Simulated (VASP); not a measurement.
These are PBE GGA, VASP's PBE PAW potentials (set 64) (plane waves; VASP) values and carry that method's errors.

VASP input:

File KPOINTS:
```
Automatic
0
G
7 7 7
```

INCAR:
```
! general
SYSTEM   =  EuS
PREC     =  Accurate
ENCUT    =  520
LREAL    =  .FALSE.
LASPH    =  .TRUE.

! electronic loop
EDIFF    =  1E-6
NELM     =  100
ALGO     =  Normal
LMAXMIX  =  6

! smearing
ISMEAR   =  0
SIGMA    =  0.05

! functional
GGA      =  PE

! ions
IBRION   =  2
NSW      =  60
ISIF     =  3
EDIFFG   =  -0.01

! output
LWAVE    =  .FALSE.
LCHARG   =  .FALSE.
```

**POSCAR**
```
EuS
1
    0.0000000000     2.9850000000     2.9850000000
    2.9850000000     0.0000000000     2.9850000000
    2.9850000000     2.9850000000     0.0000000000
Eu S
1 1
Direct
  0.0000000000   0.0000000000   0.0000000000
  0.5000000000   0.5000000000   0.5000000000
```

POTCAR, in this order: Eu_2 S (PBE.64 set). Program: vasp_std.

Output of the run:

OSZICAR:
```
       N       E                     dE             d eps       ncg     rms          rms(c)
DAV:   1     0.733470507617E+02    0.73347E+02   -0.59579E+03   456   0.111E+03
DAV:   2    -0.427705703878E+01   -0.77624E+02   -0.73240E+02   658   0.297E+02
DAV:   3    -0.108000651953E+02   -0.65230E+01   -0.63219E+01   735   0.663E+01
DAV:   4    -0.109147995291E+02   -0.11473E+00   -0.11458E+00   706   0.750E+00
DAV:   5    -0.109160133698E+02   -0.12138E-02   -0.12131E-02   722   0.770E-01    0.123E+01
DAV:   6    -0.105988352459E+02    0.31718E+00   -0.95934E-01   696   0.565E+00    0.875E+00
DAV:   7    -0.106124411152E+02   -0.13606E-01   -0.16484E-01   752   0.268E+00    0.327E+00
DAV:   8    -0.106173794111E+02   -0.49383E-02   -0.20633E-02   650   0.988E-01    0.167E-01
DAV:   9    -0.106177834729E+02   -0.40406E-03   -0.83393E-04   615   0.247E-01    0.123E-01
DAV:  10    -0.106181336158E+02   -0.35014E-03   -0.52704E-04   582   0.172E-01    0.737E-02
DAV:  11    -0.106181211564E+02    0.12459E-04   -0.95196E-05   717   0.589E-02    0.215E-02
DAV:  12    -0.106181216632E+02   -0.50683E-06   -0.40913E-06   671   0.175E-02
   1 F= -.10618122E+02 E0= -.10618122E+02  d E =-.106181E+02
       N       E                     dE             d eps       ncg     rms          rms(c)
DAV:   1    -0.108195221908E+02   -0.20140E+00   -0.37045E+00   602   0.187E+01    0.364E+00
DAV:   2    -0.106749828007E+02    0.14454E+00   -0.24938E-01   639   0.312E+00    0.138E+00
DAV:   3    -0.106404481916E+02    0.34535E-01   -0.71006E-02   679   0.221E+00    0.818E-01
DAV:   4    -0.106373178272E+02    0.31304E-02   -0.45482E-03   711   0.851E-01    0.535E-01
DAV:   5    -0.106366640448E+02    0.65378E-03   -0.25561E-03   694   0.569E-01    0.155E-01
DAV:   6    -0.106366428543E+02    0.21191E-04   -0.19826E-04   683   0.960E-02    0.145E-02
DAV:   7    -0.106366438814E+02   -0.10271E-05   -0.37985E-06   663   0.189E-02    0.728E-03
DAV:   8    -0.106366435570E+02    0.32446E-06   -0.24493E-07   319   0.416E-03
   2 F= -.10636644E+02 E0= -.10636644E+02  d E =-.185219E-01
       N       E                     dE             d eps       ncg     rms          rms(c)
DAV:   1    -0.106456224686E+02   -0.89786E-02   -0.15271E-01   631   0.378E+00    0.711E-01
DAV:   2    -0.106396763516E+02    0.59461E-02   -0.10296E-02   636   0.640E-01    0.292E-01
DAV:   3    -0.106382290728E+02    0.14473E-02   -0.30062E-03   682   0.457E-01    0.147E-01
DAV:   4    -0.106380904097E+02    0.13866E-03   -0.20272E-04   719   0.178E-01    0.987E-02
DAV:   5    -0.106380624363E+02    0.27973E-04   -0.93682E-05   694   0.107E-01    0.321E-02
DAV:   6    -0.106380589386E+02    0.34976E-05   -0.88687E-06   677   0.198E-02    0.226E-03
DAV:   7    -0.106380587079E+02    0.23073E-06   -0.11793E-07   301   0.403E-03
   3 F= -.10638059E+02 E0= -.10638059E+02  d E =-.199370E-01
```

File OUTCAR:
```
------------------------ aborting loop because EDIFF is reached ----------------------------------------
  FORCE on cell =-STRESS in cart. coord.  units (eV):
  Direction    XX          YY          ZZ          XY          YZ          ZX
  --------------------------------------------------------------------------------------
  Total        0.0023729      0.0023729      0.0023729     -0.0000000      0.0000000      0.0000000
  in kB        0.0749542      0.0749542      0.0749542     -0.0000000      0.0000000      0.0000000
  external PRESSURE =       0.0749542 kB  Pullay stress =       0.0000000 kB
  volume of cell :       50.72
      direct lattice vectors                 reciprocal lattice vectors
    -0.000000000  2.938008176  2.938008176    -0.170183325  0.170183325  0.170183325
     2.938008176  0.000000000  2.938008176     0.170183325 -0.170183325  0.170183325
     2.938008176  2.938008176  0.000000000     0.170183325  0.170183325 -0.170183325
  FREE ENERGIE OF THE ION-ELECTRON SYSTEM (eV)
  ---------------------------------------------------
  free  energy   TOTEN  =       -10.6380587079 eV

  energy  without entropy=      -10.6380587079  energy(sigma->0) =      -10.63805871

 reached required accuracy - stopping structural energy minimisation
```
(Selected blocks of OUTCAR.)

### CONTCAR
```
EuS
   1.00000000000000
    -0.0000000000000000    2.9380081755463521    2.9380081755463521
     2.9380081755463521    0.0000000000000000    2.9380081755463521
     2.9380081755463521    2.9380081755463521    0.0000000000000000
  Eu              S
     1     1
Direct
     0.0000000000000000    0.0000000000000000    0.0000000000000000
     0.5000000000000000    0.5000000000000000    0.5000000000000000
```

The 4f electrons are frozen in the core of the lanthanide potential, so 4f levels, which can set the real gap, and their magnetism are missing. Energy and stress use the plane-wave basis of the starting cell.

The compound is EuS in the rock salt structure. This run relaxes it. Symmetry was kept, so distortions that lower it aren't found.
